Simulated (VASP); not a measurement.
Level of theory: PBEsol GGA, VASP's PBE PAW potentials (set 64) (plane waves; VASP).

A VASP calculation is set up with these files.

KPOINTS:
```
Automatic mesh
0
Gamma
6 6 4
0 0 0
```

File POSCAR:
```
Ge
1
    4.0314834417     0.0000000000     0.0000000000
    0.0000000000     4.0314834417     0.0000000000
    0.0000000000     0.0000000000     5.6364960924
Ge
4
Direct
  0.0000000000   0.0000000000   0.0000000000
  0.5000000000   0.0000000000   0.2500000000
  0.5000000000   0.5000000000   0.5000000000
  0.0000000000   0.5000000000   0.7500000000
```

### INCAR
```
! general
SYSTEM =Ge
PREC   =Accurate
ENCUT  =400
LREAL  =.False.
LASPH  =.True.

! electronic loop
EDIFF  =1E-6
NELM   =100
ALGO   =Normal
LMAXMIX=4

! smearing
ISMEAR =0
SIGMA  =0.05

! functional
GGA    =PS

! ions
ISIF   =2

! output
LWAVE  =.True.
LCHARG =.False.
LORBIT =11
```

### KPOINTS_OPT
```
k-points along high-symmetry lines
15
Line-mode
Reciprocal
  0.000000   0.000000   0.000000 ! GAMMA
  0.500000   0.500000   0.000000 ! S

  0.000000   0.000000   0.000000 ! GAMMA
  0.000000   0.000000   0.500000 ! Z

  0.000000   0.000000   0.000000 ! GAMMA
  0.500000   0.000000   0.000000 ! X

  0.000000   0.000000   0.000000 ! GAMMA
  0.000000   0.500000   0.000000 ! Y

  0.000000   0.000000   0.000000 ! GAMMA
  0.500000   0.000000   0.500000 ! U

  0.000000   0.000000   0.000000 ! GAMMA
  0.000000   0.500000   0.500000 ! T

  0.500000   0.500000   0.000000 ! S
  0.500000   0.500000   0.500000 ! R

  0.000000   0.000000   0.500000 ! Z
  0.500000   0.500000   0.500000 ! R
```

POTCAR, in this order: Ge_d (PBE.64 set). Program: vasp_std.

The resulting files:

### OSZICAR
```
       N       E                     dE             d eps       ncg     rms          rms(c)
DAV:   1     0.447280591037E+03    0.44728E+03   -0.25294E+04  2204   0.410E+03
DAV:   2     0.552727578449E+02   -0.39201E+03   -0.38692E+03  1980   0.747E+02
DAV:   3    -0.166436308721E+02   -0.71916E+02   -0.71258E+02  2324   0.202E+02
DAV:   4    -0.199407614656E+02   -0.32971E+01   -0.32942E+01  2195   0.525E+01
DAV:   5    -0.200076648098E+02   -0.66903E-01   -0.66886E-01  2364   0.814E+00    0.456E+00
DAV:   6    -0.198139865877E+02    0.19368E+00   -0.95773E-02  2465   0.298E+00    0.262E+00
DAV:   7    -0.197130968167E+02    0.10089E+00   -0.14804E-01  2108   0.296E+00    0.204E-01
DAV:   8    -0.197155094049E+02   -0.24126E-02   -0.17656E-02  2282   0.153E+00    0.935E-02
DAV:   9    -0.197158784108E+02   -0.36901E-03   -0.39471E-04  2396   0.127E-01    0.307E-02
DAV:  10    -0.197159222828E+02   -0.43872E-04   -0.81515E-05  2478   0.104E-01    0.738E-03
DAV:  11    -0.197159256815E+02   -0.33988E-05   -0.75967E-06  1842   0.214E-02    0.235E-03
DAV:  12    -0.197159257404E+02   -0.58824E-07   -0.55355E-07  1473   0.913E-03
   1 F= -.19715926E+02 E0= -.19715729E+02  d E =-.394317E-03
       N       E                     dE             ncg
       N       E                     dE             ncg
       N       E                     dE             ncg
       N       E                     dE             ncg
```

OUTCAR:
```
------------------------ aborting loop because EDIFF is reached ----------------------------------------
  FORCE on cell =-STRESS in cart. coord.  units (eV):
  Direction    XX          YY          ZZ          XY          YZ          ZX
  --------------------------------------------------------------------------------------
  Total       -0.3008786     -0.3008786     -0.1882868      0.0000000      0.0000000      0.0000000
  in kB       -5.2621457     -5.2621457     -3.2929986      0.0000000      0.0000000      0.0000000
  external PRESSURE =      -4.6057633 kB  Pullay stress =       0.0000000 kB
  volume of cell :       91.61
      direct lattice vectors                 reciprocal lattice vectors
     4.031483442  0.000000000  0.000000000     0.248047652  0.000000000  0.000000000
     0.000000000  4.031483442  0.000000000     0.000000000  0.248047652  0.000000000
     0.000000000  0.000000000  5.636496092     0.000000000  0.000000000  0.177415186
 POSITION                                       TOTAL-FORCE (eV/Angst)
 -----------------------------------------------------------------------------------
      0.00000      0.00000      0.00000         0.000000     -0.000000     -0.000000
      2.01574      0.00000      1.40912        -0.000000      0.000000      0.000000
      2.01574      2.01574      2.81825        -0.000000      0.000000     -0.000000
      0.00000      2.01574      4.22737        -0.000000     -0.000000     -0.000000
 -----------------------------------------------------------------------------------
    total drift:                                0.000000      0.000000      0.000000
  FREE ENERGIE OF THE ION-ELECTRON SYSTEM (eV)
  ---------------------------------------------------
  free  energy   TOTEN  =       -19.7159257404 eV

  energy  without entropy=      -19.7155314236  energy(sigma->0) =      -19.71572858

 total charge

# of ion       s       p       d       tot
------------------------------------------
    1        1.130   1.247  10.022  12.399
    2        1.130   1.247  10.022  12.399
    3        1.130   1.247  10.022  12.399
    4        1.130   1.247  10.022  12.399
--------------------------------------------------
tot          4.521   4.988  40.087  49.596
```
(Selected blocks of OUTCAR.)

The compound is Ge in the diamond structure. This cell is a (001) film held at a nominal in-plane strain of 0 % along both axes. It is not exactly cubic, though: it is slightly tetragonal (I4₁/amd, c/a = 1.398 against √2 for ideal diamond) and carries a residual tensile stress on this 6×6×4 mesh.
